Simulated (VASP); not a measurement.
Level of theory: SCAN meta-GGA, VASP's PBE PAW potentials (set 64) (plane waves; VASP).

VASP input:

**INCAR**
```
SYSTEM = Rb
PREC = Accurate
ENCUT = 520
EDIFF = 1E-6
NELM = 100
ALGO = Normal
LREAL = .FALSE.
LASPH = .TRUE.
ISMEAR = 1
SIGMA = 0.1
METAGGA = SCAN
LMIXTAU = .TRUE.
LMAXMIX = 4
LWAVE = .FALSE.
LCHARG = .FALSE.
IBRION = 2
ISIF = 3
NSW = 60
EDIFFG = -0.01
```

### KPOINTS
```
Automatic mesh
0
Gamma
8 8 8
0 0 0
```

**POSCAR**
```
Rb
1.0
 -2.8250000000   2.8250000000   2.8250000000
  2.8250000000  -2.8250000000   2.8250000000
  2.8250000000   2.8250000000  -2.8250000000
Rb
1
Direct
  0.0000000000   0.0000000000   0.0000000000
```

POTCAR, in this order: Rb_sv (PBE.64 set). Program: vasp_std.

The run wrote:

File OUTCAR:
```
 ion  position               nearest neighbor table
   1  0.000  0.000  0.000-
  LATTYP: Found a body centered cubic cell.
 ALAT       =     5.6500000000
 Subroutine PRICEL returns:
 Original cell was already a primitive cell.
 Subroutine GETGRP returns: Found 48 space group operations
The static configuration has the point symmetry O_h .
The dynamic configuration has the point symmetry O_h .
 Subroutine INISYM returns: Found 48 space group operations
 Subroutine IBZKPT returns following result:
 Found     29 irreducible k-points:

 Following reciprocal coordinates:
            Coordinates               Weight
  0.000000  0.000000  0.000000      1.000000
  0.125000  0.000000  0.000000     12.000000
  0.250000  0.000000  0.000000     12.000000
  0.375000  0.000000  0.000000     12.000000
  0.500000  0.000000  0.000000      6.000000
  0.125000  0.125000  0.000000     24.000000
  0.250000  0.125000  0.000000     48.000000
  0.375000  0.125000  0.000000     48.000000
  0.250000  0.250000  0.000000     24.000000
  0.375000  0.250000  0.000000     24.000000
  0.125000  0.125000  0.125000      8.000000
  0.250000  0.125000  0.125000     24.000000
  0.375000  0.125000  0.125000     12.000000
 -0.125000  0.125000  0.125000      6.000000
  0.250000  0.250000  0.125000     24.000000
 -0.250000  0.250000  0.125000     24.000000
 -0.375000  0.375000  0.125000     24.000000
 -0.250000  0.375000  0.125000     24.000000
  0.500000  0.500000  0.125000     12.000000
 -0.375000  0.500000  0.125000     48.000000
 -0.375000 -0.375000  0.125000      8.000000
  0.250000  0.250000  0.250000      2.000000
 -0.250000  0.250000  0.250000      6.000000
 -0.375000  0.375000  0.250000     24.000000
  0.500000  0.500000  0.250000     12.000000
 -0.375000  0.500000  0.250000     24.000000
 -0.375000  0.375000  0.375000      6.000000
  0.500000  0.500000  0.375000     12.000000
  0.500000  0.500000  0.500000      1.000000
   k-points           NKPTS =     29   k-points in BZ     NKDIM =     29   number of bands    NBANDS=      8
   number of dos      NEDOS =    301   number of ions     NIONS =      1
   total plane-waves  NPLWV =  46656
   dimension x,y,z NGX =    36 NGY =   36 NGZ =   36
   dimension x,y,z NGXF=    72 NGYF=   72 NGZF=   72
   ions per type =               1
   PREC   = accura    normal or accurate (medium, high low for compatibility)
   ISTART =      0    job   : 0-new  1-cont  2-samecut
   ICHARG =      2    charge: 1-file 2-atom 10-const
   ISPIN  =      1    spin polarized calculation?
   LNONCOLLINEAR =      F non collinear calculations
   LSORBIT =      F    spin-orbit coupling
   INIWAV =      1    electr: 0-lowe 1-rand  2-diag
   ENCUT  =  520.0 eV  38.22 Ry    6.18 a.u.   9.10  9.10  9.10*2*pi/ulx,y,z
   NELM   =    100;   NELMIN=  2; NELMDL= -5     # of ELM steps
   EDIFF  = 0.1E-05   stopping-criterion for ELM
   LREAL  =      F    real-space projection
   NLSPLINE    = F    spline interpolate recip. space projectors
   LMAXMIX     =    4 max onsite mixed and CHGCAR
   VOSKOWN=      0    Vosko Wilk Nusair interpolation
   EDIFFG = -.1E-01   stopping-criterion for IOM
   NSW    =     60    number of steps for IOM
   NBLOCK =      1;   KBLOCK =     60    inner block; outer block
   IBRION =      2    ionic relax: 0-MD 1-quasi-New 2-CG
   NFREE  =      1    steps in history (QN), initial steepest desc. (CG)
   ISIF   =      3    stress and relaxation
   ISYM   =      2    0-nonsym 1-usesym 2-fastsym
   TEIN   =    0.0    initial temperature
   TEBEG  =    0.0;   TEEND  =   0.0 temperature during run
   SMASS  =  -3.00    Nose mass-parameter (am)
   PSTRESS=    0.0 pullay stress
...
```

OSZICAR:
```
...
DAV:  26    -0.207252761861E+02   -0.20060E-01   -0.11676E-02   464   0.667E-01    0.682E-02
DAV:  27    -0.207274724714E+02   -0.21963E-02   -0.59382E-04   744   0.172E-01    0.830E-02
DAV:  28    -0.207295170115E+02   -0.20445E-02   -0.22844E-03   464   0.621E-01    0.930E-02
DAV:  29    -0.207293742623E+02    0.14275E-03   -0.14547E-05   696   0.473E-02    0.937E-02
DAV:  30    -0.207286161701E+02    0.75809E-03   -0.62432E-04   464   0.251E-01    0.824E-02
DAV:  31    -0.207237217994E+02    0.48944E-02   -0.25197E-02   464   0.164E+00    0.390E-02
DAV:  32    -0.207244218382E+02   -0.70004E-03   -0.10393E-02   464   0.151E+00    0.267E-02
DAV:  33    -0.207244486644E+02   -0.26826E-04   -0.24628E-04   784   0.740E-02    0.235E-02
DAV:  34    -0.207244567134E+02   -0.80491E-05   -0.18559E-06   624   0.134E-02    0.240E-02
DAV:  35    -0.207244514946E+02    0.52188E-05   -0.10824E-05   496   0.404E-02    0.209E-02
DAV:  36    -0.207251799265E+02   -0.72843E-03   -0.12759E-03   464   0.559E-01    0.203E-02
DAV:  37    -0.207251713676E+02    0.85589E-05   -0.18114E-05   496   0.563E-02    0.197E-02
DAV:  38    -0.207253284841E+02   -0.15712E-03   -0.82746E-05   464   0.135E-01    0.211E-02
DAV:  39    -0.207253319602E+02   -0.34761E-05   -0.20317E-06   624   0.183E-02    0.210E-02
DAV:  40    -0.207249730164E+02    0.35894E-03   -0.34562E-04   464   0.274E-01    0.192E-02
DAV:  41    -0.207250367743E+02   -0.63758E-04   -0.22375E-04   464   0.218E-01    0.258E-02
DAV:  42    -0.207245130690E+02    0.52371E-03   -0.22842E-03   464   0.728E-01    0.333E-02
DAV:  43    -0.207242176082E+02    0.29546E-03   -0.21667E-03   464   0.690E-01    0.344E-02
DAV:  44    -0.207242156473E+02    0.19608E-05   -0.64264E-04   464   0.390E-01    0.281E-02
DAV:  45    -0.207242621218E+02   -0.46475E-04   -0.12154E-03   464   0.527E-01    0.248E-02
DAV:  46    -0.207242302025E+02    0.31919E-04   -0.30936E-03   464   0.672E-01    0.301E-02
DAV:  47    -0.207244606099E+02   -0.23041E-03   -0.68416E-04   464   0.367E-01    0.294E-02
DAV:  48    -0.207244402842E+02    0.20326E-04   -0.69262E-04   464   0.372E-01    0.237E-02
DAV:  49    -0.207244812519E+02   -0.40968E-04   -0.82876E-04   464   0.433E-01    0.208E-02
DAV:  50    -0.207243028288E+02    0.17842E-03   -0.43759E-04   464   0.305E-01    0.157E-02
DAV:  51    -0.207244069591E+02   -0.10413E-03   -0.41826E-04   464   0.284E-01    0.182E-02
DAV:  52    -0.207243729644E+02    0.33995E-04   -0.91428E-05   464   0.156E-01    0.174E-02
DAV:  53    -0.207243144041E+02    0.58560E-04   -0.90439E-05   464   0.136E-01    0.136E-02
DAV:  54    -0.207244596370E+02   -0.14523E-03   -0.18785E-04   464   0.159E-01    0.146E-02
DAV:  55    -0.207242595643E+02    0.20007E-03   -0.30018E-04   464   0.180E-01    0.908E-03
DAV:  56    -0.207242402917E+02    0.19273E-04   -0.84011E-05   464   0.127E-01    0.865E-03
DAV:  57    -0.207242442351E+02   -0.39434E-05   -0.45579E-05   464   0.977E-02    0.796E-03
DAV:  58    -0.207241761906E+02    0.68045E-04   -0.16275E-04   464   0.139E-01    0.412E-03
DAV:  59    -0.207241625295E+02    0.13661E-04   -0.47790E-05   464   0.970E-02    0.153E-03
DAV:  60    -0.207241544691E+02    0.80605E-05   -0.53851E-05   464   0.877E-02    0.290E-04
DAV:  61    -0.207241540862E+02    0.38285E-06   -0.65462E-06   512   0.334E-02
   1 F= -.20724154E+02 E0= -.20723766E+02  d E =-.207242E+02
       N       E                     dE             d eps       ncg     rms          rms(c)
DAV:   1    -0.207276438937E+02   -0.34894E-02   -0.87946E-02   464   0.238E+00    0.264E-01
DAV:   2    -0.207264608436E+02    0.11831E-02   -0.18779E-02   464   0.154E+00    0.137E-01
DAV:   3    -0.207286794212E+02   -0.22186E-02   -0.49925E-02   464   0.233E+00    0.502E-02
DAV:   4    -0.207260287265E+02    0.26507E-02   -0.47194E-02   464   0.196E+00    0.409E-02
DAV:   5    -0.207249161336E+02    0.11126E-02   -0.40128E-03   464   0.906E-01    0.187E-02
DAV:   6    -0.207271086228E+02   -0.21925E-02   -0.13545E-02   464   0.146E+00    0.906E-03
DAV:   7    -0.207248980088E+02    0.22106E-02   -0.16561E-02   464   0.186E+00    0.103E-02
DAV:   8    -0.207249065951E+02   -0.85863E-05   -0.25392E-03   464   0.666E-01    0.618E-03
DAV:   9    -0.207249983740E+02   -0.91779E-04   -0.33466E-04   464   0.257E-01    0.532E-03
DAV:  10    -0.207247855840E+02    0.21279E-03   -0.88671E-04   464   0.293E-01    0.506E-03
DAV:  11    -0.207245928738E+02    0.19271E-03   -0.77334E-04   464   0.421E-01    0.242E-03
DAV:  12    -0.207245974826E+02   -0.46088E-05   -0.26194E-04   464   0.239E-01    0.985E-04
DAV:  13    -0.207245856843E+02    0.11798E-04   -0.46216E-05   464   0.102E-01    0.949E-04
DAV:  14    -0.207245827609E+02    0.29234E-05   -0.48883E-06   544   0.334E-02    0.779E-04
DAV:  15    -0.207245864996E+02   -0.37387E-05   -0.26650E-05   464   0.722E-02    0.512E-04
DAV:  16    -0.207245823518E+02    0.41478E-05   -0.42229E-05   464   0.992E-02    0.750E-04
DAV:  17    -0.207245819512E+02    0.40056E-06   -0.15990E-05   464   0.630E-02    0.831E-04
DAV:  18    -0.207245808900E+02    0.10613E-05   -0.57440E-06   464   0.339E-02    0.749E-04
DAV:  19    -0.207245804742E+02    0.41581E-06   -0.37923E-06   464   0.273E-02
   2 F= -.20724580E+02 E0= -.20724196E+02  d E =-.426388E-03
       N       E                     dE             d eps       ncg     rms          rms(c)
DAV:   1    -0.207495098767E+02   -0.24929E-01   -0.74244E-01   464   0.693E+00    0.768E-01
DAV:   2    -0.207271553698E+02    0.22355E-01   -0.82947E-02   464   0.316E+00    0.395E-01
DAV:   3    -0.207209348162E+02    0.62206E-02   -0.32466E-02   464   0.179E+00    0.533E-02
DAV:   4    -0.207195787037E+02    0.13561E-02   -0.18992E-02   464   0.133E+00    0.716E-02
DAV:   5    -0.207252420043E+02   -0.56633E-02   -0.21758E-02   464   0.226E+00    0.385E-02
DAV:   6    -0.207277857987E+02   -0.25438E-02   -0.36164E-02   464   0.250E+00    0.222E-02
DAV:   7    -0.207267721466E+02    0.10137E-02   -0.29835E-02   464   0.192E+00    0.271E-02
DAV:   8    -0.207254339094E+02    0.13382E-02   -0.66126E-03   464   0.114E+00    0.800E-03
DAV:   9    -0.207254463988E+02   -0.12489E-04   -0.46489E-03   464   0.937E-01    0.706E-03
DAV:  10    -0.207263786995E+02   -0.93230E-03   -0.56506E-03   464   0.974E-01    0.171E-02
DAV:  11    -0.207263520201E+02    0.26679E-04   -0.41479E-04   464   0.304E-01    0.157E-02
DAV:  12    -0.207263656439E+02   -0.13624E-04   -0.41766E-05   488   0.923E-02    0.170E-02
DAV:  13    -0.207267297785E+02   -0.36413E-03   -0.29188E-04   464   0.251E-01    0.192E-02
DAV:  14    -0.207260392618E+02    0.69052E-03   -0.99686E-04   464   0.344E-01    0.154E-02
DAV:  15    -0.207254170399E+02    0.62222E-03   -0.30207E-03   464   0.714E-01    0.146E-02
DAV:  16    -0.207255182719E+02   -0.10123E-03   -0.21007E-03   464   0.691E-01    0.181E-02
DAV:  17    -0.207254832494E+02    0.35022E-04   -0.22105E-05   696   0.503E-02    0.167E-02
DAV:  18    -0.207252315683E+02    0.25168E-03   -0.99985E-04   464   0.452E-01    0.902E-03
DAV:  19    -0.207252391217E+02   -0.75533E-05   -0.62782E-04   464   0.309E-01    0.398E-03
DAV:  20    -0.207252265888E+02    0.12533E-04   -0.38421E-04   464   0.268E-01    0.367E-03
DAV:  21    -0.207251823776E+02    0.44211E-04   -0.20657E-04   464   0.219E-01    0.364E-03
DAV:  22    -0.207251810925E+02    0.12852E-05   -0.21910E-05   496   0.676E-02    0.316E-03
DAV:  23    -0.207251754570E+02    0.56355E-05   -0.28258E-05   464   0.798E-02    0.331E-03
DAV:  24    -0.207251694460E+02    0.60109E-05   -0.80339E-06   464   0.429E-02    0.354E-03
DAV:  25    -0.207251716816E+02   -0.22356E-05   -0.93143E-06   464   0.426E-02    0.357E-03
DAV:  26    -0.207251641976E+02    0.74840E-05   -0.17706E-05   464   0.598E-02    0.298E-03
DAV:  27    -0.207251615010E+02    0.26966E-05   -0.22515E-06   464   0.209E-02    0.272E-03
DAV:  28    -0.207251604210E+02    0.10800E-05   -0.89209E-07   464   0.119E-02    0.241E-03
DAV:  29    -0.207251588574E+02    0.15636E-05   -0.43090E-06   464   0.264E-02    0.185E-03
DAV:  30    -0.207251580516E+02    0.80579E-06   -0.23524E-06   464   0.218E-02
   3 F= -.20725158E+02 E0= -.20724781E+02  d E =-.100397E-02
```

### OUTCAR
```
------------------------ aborting loop because EDIFF is reached ----------------------------------------
  FORCE on cell =-STRESS in cart. coord.  units (eV):
  Direction    XX          YY          ZZ          XY          YZ          ZX
  --------------------------------------------------------------------------------------
  Total        0.0054805      0.0054805      0.0054805      0.0000000     -0.0000000      0.0000000
  in kB        0.0942245      0.0942245      0.0942245      0.0000000     -0.0000000      0.0000000
  external PRESSURE =       0.0942245 kB  Pullay stress =       0.0000000 kB
  volume of cell :       93.19
      direct lattice vectors                 reciprocal lattice vectors
    -2.856078902  2.856078902  2.856078902     0.000000000  0.175065192  0.175065192
     2.856078902 -2.856078902  2.856078902     0.175065192  0.000000000  0.175065192
     2.856078902  2.856078902 -2.856078902     0.175065192  0.175065192  0.000000000
 POSITION                                       TOTAL-FORCE (eV/Angst)
 -----------------------------------------------------------------------------------
      0.00000      0.00000      0.00000         0.000000      0.000000     -0.000000
 -----------------------------------------------------------------------------------
    total drift:                                0.000000     -0.000000     -0.000000
  FREE ENERGIE OF THE ION-ELECTRON SYSTEM (eV)
  ---------------------------------------------------
  free  energy   TOTEN  =       -20.7251580516 eV

  energy  without entropy=      -20.7240257595  energy(sigma->0) =      -20.72478062

 reached required accuracy - stopping structural energy minimisation
```
(Selected blocks of OUTCAR.)

CONTCAR:
```
Rb
   1.00000000000000
    -2.8560789022081594    2.8560789022081594    2.8560789022081594
     2.8560789022081594   -2.8560789022081594    2.8560789022081594
     2.8560789022081594    2.8560789022081594   -2.8560789022081594
  Rb
     1
Direct
     0.0000000000000000    0.0000000000000000    0.0000000000000000
```

### OUTCAR
```
 val. band max:       -0.0372236996   @ k =   0.2500   0.2500   0.0000

 cond. band min:       0.0836723725   @ k =   0.3750   0.1250   0.0000


 Fermi energy:         0.0328769226

 k-point     1 :       0.0000    0.0000    0.0000
  band No.  band energies     occupation
      1     -30.1689      2.00000
      2     -13.5900      2.00000
      3     -13.5900      2.00000
      4     -13.5900      2.00000
      5      -2.0513      2.00000
      6       4.0134      0.00000
      7       4.0134      0.00000
      8       4.0134      0.00000

 k-point     2 :       0.1250    0.0000    0.0000
  band No.  band energies     occupation
      1     -30.1683      2.00000
      2     -13.6035      2.00000
      3     -13.5944      2.00000
      4     -13.5900      2.00000
      5      -1.8630      2.00000
      6       3.6307      0.00000
      7       3.7411      0.00000
      8       4.1841      0.00000

 k-point     3 :       0.2500    0.0000    0.0000
  band No.  band energies     occupation
      1     -30.1669      2.00000
      2     -13.6357      2.00000
      3     -13.6050      2.00000
      4     -13.5899      2.00000
      5      -1.3232      2.00000
      6       2.6203      0.00000
      7       3.2709      0.00000
      8       4.6829      0.00000

 k-point     4 :       0.3750    0.0000    0.0000
  band No.  band energies     occupation
      1     -30.1655      2.00000
      2     -13.6673      2.00000
      3     -13.6156      2.00000
      4     -13.5899      2.00000
      5      -0.5068      2.00000
      6       1.5702     -0.00000
      7       2.9263      0.00000
      8       4.7897      0.00000

 k-point     5 :       0.5000    0.0000    0.0000
  band No.  band energies     occupation
      1     -30.1649      2.00000
      2     -13.6802      2.00000
      3     -13.6199      2.00000
      4     -13.5899      2.00000
      5       0.3141     -0.00051
      6       0.6982     -0.00000
      7       2.8047      0.00000
...
```

Energy and stress use the plane-wave basis of the starting cell.

The crystal is elemental Rb in the bcc structure. This run relaxes it. Rb is a metal: the "val. band max" and "cond. band min" in the log are only the levels next to the Fermi energy on the 8×8×8 mesh, and the space between them is no band gap. Symmetry was kept, so distortions that lower it aren't found.
